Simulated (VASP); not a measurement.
# GaCu4 (Pmmm) in VASP: relaxation of cell and atoms with PBE

Aim: the relaxation of cell and atoms of GaCu4 with PBE.

Program: VASP 6.6.1. These are calculated values, not measurements. Logs are shortened: lines on timing, memory, paths and dates and some standing lists are left out, and cuts for length are marked.

### 1 The cell of the first run

The structure is orthorhombic, space group Pmmm (No. 47). Conventional cell: a = 2.494 Å, b = 4.718 Å, c = 8.959 Å, α = 90.00°, β = 90.00°, γ = 90.00°. Ga (site symmetry mmm) has 4 Cu at 2.36 to 2.40 Å and 2 Ga at 2.49 Å within 3.1 Å. Within 3.2 Å of Cu (site symmetry mm2) lie 1 Ga at 2.40 Å and 4 Cu at 2.43 to 2.49 Å. Within 3.1 Å of Cu (site symmetry mmm) lie 2 Ga at 2.36 Å and 2 Cu at 2.49 Å. Cu (site symmetry mmm) has 6 Cu at 2.43 to 2.49 Å within 3.2 Å.

The cell was built from a structure type or drawn by symmetry, and may not be a known phase.

### 2 Relaxation of cell and atoms, PBE

Input file INCAR:

```
ALGO = Normal
EDIFF = 1E-7
EDIFFG = -0.01
ENCUT = 600
GGA = PE
GGA_COMPAT = False
IBRION = 2
ISIF = 3
ISMEAR = 0
LASPH = True
LCHARG = False
LREAL = False
LWAVE = False
NELM = 120
NELMIN = 4
NSW = 100
PREC = Accurate
SIGMA = 0.1
```

Input file KPOINTS:

```
k-points
0
Gamma
  14 8 4
```

Input file POSCAR:

```
GaCu4
1.0
    2.4935642530      0.0000000000      0.0000000000
    0.0000000000      4.7179108800      0.0000000000
    0.0000000000      0.0000000000      8.9588886765
Ga Cu
1 4
Direct
    0.0000000000      0.5000000000      0.5000000000
    0.0000000000      0.5000000000      0.2323710298
    0.0000000000      0.5000000000      0.7676289702
    0.0000000000      0.0000000000      0.5000000000
    0.5000000000      0.5000000000      0.0000000000
```

Potentials or basis: VASP PAW PBE potentials, release 64 (Ga_d, Cu).

Started as:

```console
> cat potpaw_PBE.64/Ga_d/POTCAR potpaw_PBE.64/Cu/POTCAR > POTCAR
> mpirun -np 1 vasp_std > vasp.out
```

OUTCAR:

```text
EDIFF = 1E-7
   EDIFFG = -0.01
   ENCUT = 600
   GGA = PE
   IBRION = 2
   ISIF = 3
   ISMEAR = 0
   LASPH = True
   LREAL = False
   NELM = 120
   NELMIN = 4
   NSW = 100
   PREC = Accurate

 ion  position               nearest neighbor table
   1  0.000  0.500  0.500-   4 2.36   4 2.36   2 2.40   3 2.40
   2  0.000  0.500  0.232-   1 2.40   5 2.43   5 2.43
   3  0.000  0.500  0.768-   1 2.40   5 2.43   5 2.43
   4  0.000  0.000  0.500-   1 2.36   1 2.36
   5  0.500  0.500  0.000-   2 2.43   3 2.43   2 2.43   3 2.43

  LATTYP: Found a simple orthorhombic cell.
 ALAT       =     2.4935642530
 B/A-ratio  =     1.8920350155
 C/A-ratio  =     3.5928044227

  Lattice vectors:

 A1 = (   2.4935642530,   0.0000000000,   0.0000000000)
 A2 = (   0.0000000000,   4.7179108800,   0.0000000000)
 A3 = (   0.0000000000,   0.0000000000,   8.9588886765)

Analysis of symmetry for initial positions (statically):
=====================================================================
 Subroutine PRICEL returns:
 Original cell was already a primitive cell.

 Routine SETGRP: Setting up the symmetry group for a
 simple orthorhombic supercell.

 Subroutine GETGRP returns: Found  8 space group operations
 (whereof  8 operations were pure point group operations)
 out of a pool of  8 trial point group operations.

The static configuration has the point symmetry D_2h.

Analysis of symmetry for dynamics (positions and initial velocities):
=====================================================================
 Subroutine PRICEL returns:
 Original cell was already a primitive cell.

 Routine SETGRP: Setting up the symmetry group for a
 simple orthorhombic supercell.

 Subroutine GETGRP returns: Found  8 space group operations
 (whereof  8 operations were pure point group operations)
 out of a pool of  8 trial point group operations.

The dynamic configuration has the point symmetry D_2h.

 Subroutine INISYM returns: Found  8 space group operations
 (whereof  8 operations are pure point group operations),
 and found     1 'primitive' translations

----------------------------------------------------------------------------------------

                                     Primitive cell

  volume of cell :     105.3961

  direct lattice vectors                    reciprocal lattice vectors
     2.493564253  0.000000000  0.000000000     0.401032377  0.000000000  0.000000000
     0.000000000  4.717910880  0.000000000     0.000000000  0.211958222  0.000000000
     0.000000000  0.000000000  8.958888677     0.000000000  0.000000000  0.111620987

  length of vectors
     2.493564253  4.717910880  8.958888677     0.401032377  0.211958222  0.111620987

  position of ions in fractional coordinates (direct lattice)
     0.000000000  0.500000000  0.500000000
     0.000000000  0.500000000  0.232371030
     0.000000000  0.500000000  0.767628970
     0.000000000  0.000000000  0.500000000
     0.500000000  0.500000000  0.000000000

  ion indices of the primitive-cell ions
   primitive index   ion index
                 1           1
                 2           2
                 3           3
                 4           4
                 5           5

----------------------------------------------------------------------------------------

 KPOINTS: k-points

Automatic generation of k-mesh.
 Grid dimensions read from file:
 generate k-points for:   14    8    4

 Generating k-lattice:

  Cartesian coordinates                     Fractional coordinates (reciprocal lattice)
     0.028645170  0.000000000  0.000000000     0.071428571  0.000000000  0.000000000
     0.000000000  0.026494778  0.000000000     0.000000000  0.125000000  0.000000000
     0.000000000  0.000000000  0.027905247     0.000000000  0.000000000  0.250000000

  Length of vectors
     0.028645170  0.026494778  0.027905247

  Shift w.r.t. Gamma in fractional coordinates (k-lattice)
     0.000000000  0.000000000  0.000000000

 Subroutine IBZKPT returns following result:
 ===========================================

 Found    120 irreducible k-points:

 Following reciprocal coordinates:
            Coordinates               Weight
  0.000000  0.000000  0.000000      1.000000
  0.071429  0.000000  0.000000      2.000000
  0.142857  0.000000  0.000000      2.000000
  0.214286  0.000000  0.000000      2.000000
  0.285714  0.000000  0.000000      2.000000
  0.357143  0.000000  0.000000      2.000000
[... 16 lines left out ...]
  0.428571  0.250000  0.000000      4.000000
  0.500000  0.250000  0.000000      2.000000
 [... further k-points ...]
   k-points           NKPTS =    120   k-points in BZ     NKDIM =    120   number of bands    NBANDS=     34
   number of dos      NEDOS =    301   number of ions     NIONS =      5
   total plane-waves  NPLWV =  57600
   dimension x,y,z NGX =    20 NGY =   40 NGZ =   72
   dimension x,y,z NGXF=    40 NGYF=   80 NGZF=  144
   ions per type =               1   4
   NGX,Y,Z   is equivalent  to a cutoff of  13.33, 14.09, 13.36 a.u.
   NGXF,Y,Z  is equivalent  to a cutoff of  26.67, 28.19, 26.72 a.u.
 SYSTEM =  unknown system
   PREC   = accura    normal or accurate (medium, high low for compatibility)
   ISTART =      0    job   : 0-new  1-cont  2-samecut
   ICHARG =      2    charge: 1-file 2-atom 10-const
   ISPIN  =      1    spin polarized calculation?
   LNONCOLLINEAR =      F non collinear calculations
   LSORBIT =      F    spin-orbit coupling
   LASPH  =      T    aspherical Exc in radial PAW
   ENCUT  =  600.0 eV  44.10 Ry    6.64 a.u.   4.98  9.42 17.89*2*pi/ulx,y,z
   NELM   =    120;   NELMIN=  4; NELMDL= -5     # of ELM steps
   EDIFF  = 0.1E-06   stopping-criterion for ELM
   LREAL  =      F    real-space projection
   EDIFFG = -.1E-01   stopping-criterion for IOM
   NSW    =    100    number of steps for IOM
   IBRION =      2    ionic relax: 0-MD 1-quasi-New 2-CG
   NFREE  =      1    steps in history (QN), initial steepest desc. (CG)
   ISIF   =      3    stress and relaxation
   ISYM   =      2    0-nonsym 1-usesym 2-fastsym
   POTIM  = 0.5000    time-step for ionic-motion
   TEBEG  =    0.0;   TEEND  =   0.0 temperature during run
   PSTRESS=    0.0 pullay stress
   NELECT =      57.0000    total number of electrons
   NUPDOWN=      -1.0000    fix difference up-down
   EMIN   =  10.00;   EMAX   =-10.00  energy-range for DOS
   EFERMI =   0.00;   METHOD = LEGACY
   ISMEAR =     0;   SIGMA  =   0.10  broadening in eV -4-tet -1-fermi 0-gaus
   EFERMI_NEDOS =   21; number of points for ismear=-14 and -15
   IALGO  =     38    algorithm
   IMIX   =      4    mixing-type and parameters
     AMIX     =   0.40;   BMIX     =  1.00
     AMIX_MAG =   1.60;   BMIX_MAG =  1.00
  volume/ion in A,a.u.               =      21.08       142.25
  Fermi-wavevector in a.u.,A,eV,Ry     =   1.333803  2.520522 24.205173  1.779030
  Thomas-Fermi vector in A             =   2.462633
   LORBIT       =      0    0 simple, 1 ext, 2 COOP (PROOUT), +10 PAW based schemes
   GGA     = PE    functional components
   LHFCALC =     F    Hartree Fock is set to
   AEXX    =    0.0000 exact exchange contribution
   IVDW    =     0    specifies the selected vdW correction
   LEPSILON=     F    determine dielectric tensor
   LRPA    =     F    only Hartree local field effects (RPA)
 conjugate gradient relaxation of ions
 non-spin polarized calculation
 Gauss-broadening in eV      SIGMA  =   0.10
  energy-cutoff  :      600.00
  volume of cell :      105.40
 maximum number of plane-waves:      3556
 NGX is ok and might be reduce to    20
   NGX =  9   NGY = 19   NGZ = 35

--------------------------------------- Ionic step        1  -------------------------------------------

 number of electron      57.0000025 magnetization

 Free energy of the ion-electron system (eV)
  ---------------------------------------------------
  ext. energy  EPLUGINS =         0.00000000
  ---------------------------------------------------
  free energy    TOTEN  =       -14.78919310 eV

  energy without entropy =      -14.77730900  energy(sigma->0) =      -14.78325105

------------------------ aborting loop because EDIFF is reached ----------------------------------------

  FORCE on cell =-STRESS in cart. coord.  units (eV):
  Direction    XX          YY          ZZ          XY          YZ          ZX
  --------------------------------------------------------------------------------------
  -------------------------------------------------------------------------------------
  Total       -0.3495496      0.5353534      0.6473708      0.0000000      0.0000000      0.0000000
  in kB       -5.3136752      8.1381693      9.8410000      0.0000000      0.0000000      0.0000000
  external PRESSURE =       4.2218314 kB  Pullay stress =       0.0000000 kB
[... 297 lines left out ...]
  energy  without entropy=      -14.7871210826  energy(sigma->0) =      -14.79173374

--------------------------------------- Ionic step        9  -------------------------------------------

 number of electron      57.0000010 magnetization

 Free energy of the ion-electron system (eV)
  ---------------------------------------------------
  ext. energy  EPLUGINS =         0.00000000
  ---------------------------------------------------
  free energy    TOTEN  =       -14.79636300 eV

  energy without entropy =      -14.78714624  energy(sigma->0) =      -14.79175462

 E-fermi :   2.5276     XC(G=0):  -9.1697

 val. band max:        2.5135553203   @ k =   0.2857   0.0000   0.5000
 cond. band min:       2.5502471514   @ k =   0.3571   0.2500   0.2500
 fundamental gap:      0.0366918311
 Fermi energy:         2.5275829177

 k-point     1 :       0.0000    0.0000    0.0000
  band No.  band energies     occupation
      1     -12.8662      2.00000
      2     -12.4153      2.00000
      3     -12.3114      2.00000
      4     -12.1628      2.00000
      5     -12.1618      2.00000
      6      -6.8264      2.00000
[... 877 lines left out ...]
     33       5.6926      0.00000
     34       9.4259      0.00000

 [... further k-points ...]

------------------------ aborting loop because EDIFF is reached ----------------------------------------

  FORCE on cell =-STRESS in cart. coord.  units (eV):
  Direction    XX          YY          ZZ          XY          YZ          ZX
  --------------------------------------------------------------------------------------
  -------------------------------------------------------------------------------------
  Total       -0.0155296     -0.0204775     -0.0205329     -0.0000000      0.0000000      0.0000000
  in kB       -0.2334248     -0.3077960     -0.3086289     -0.0000000      0.0000000      0.0000000
  external PRESSURE =      -0.2832832 kB  Pullay stress =       0.0000000 kB
[... 20 lines left out ...]
  FREE ENERGIE OF THE ION-ELECTRON SYSTEM (eV)
  ---------------------------------------------------
  free  energy   TOTEN  =       -14.7963630021 eV

  energy  without entropy=      -14.7871462363  energy(sigma->0) =      -14.79175462

 reached required accuracy - stopping structural energy minimisation
```

Wall time 1.6 h (1 thread of Intel Xeon 8259CL, shared host); peak memory 0.57 GiB.

What came out:

* Free energy: -14.7964 eV
* Relaxed volume: 21.32 Å³/atom
* Relaxed cell: a = 2.473 Å, b = 4.764 Å, c = 9.045 Å, α = 90.00°, β = 90.00°, γ = 90.00°
* Space group after relaxing (to 0.1 Å): Pmmm (No. 47)
* Energy gained by relaxing: 1.4 meV/atom
* Ionic steps: 9
* Pressure after relaxing: 0.0 GPa
* Largest force after relaxing: 0.008 eV/Å
* Band gap on the k mesh: zero (an odd number of electrons rules out a gap without spin polarisation)

Forces in eV/Å, atoms in the order of the input:
```
Ga   0.000  0.000  0.000
Cu   0.000  0.000  0.008
Cu   0.000  0.000 -0.008
Cu   0.000  0.000  0.000
Cu   0.000  0.000  0.000
```

Step by step:
| step | energy change (eV) | largest force (eV/Å) | pressure (GPa) | volume (Å³) |
| --- | --- | --- | --- | --- |
| 1 | 0.0000 | 0.0186 | 0.42 | 105.40 |
| 2 | -0.0056 | 0.0147 | 0.05 | 106.24 |
| 3 | -0.0067 | 0.0097 | -0.25 | 106.98 |
| 4 | -0.0067 | 0.0107 | -0.16 | 106.83 |
| 5 | -0.0071 | 0.0149 | 0.06 | 106.52 |
| 6 | -0.0072 | 0.0142 | 0.03 | 106.56 |
| 7 | -0.0072 | 0.0141 | -0.01 | 106.58 |
| 8 | -0.0072 | 0.0141 | 0.02 | 106.57 |
| 9 | -0.0072 | 0.0080 | -0.03 | 106.59 |

Final structure:
```xyz
5
Lattice="2.4735 0.0000 0.0000 0.0000 4.7642 0.0000 0.0000 0.0000 9.0453" Properties=species:S:1:pos:R:3 pbc="T T T"
Ga    2.4735    2.3821    4.5226
Cu    0.0000    2.3821    2.1047
Cu    0.0000    2.3821    6.9406
Cu    0.0000    0.0000    4.5226
Cu    1.2367    2.3821    0.0000
```
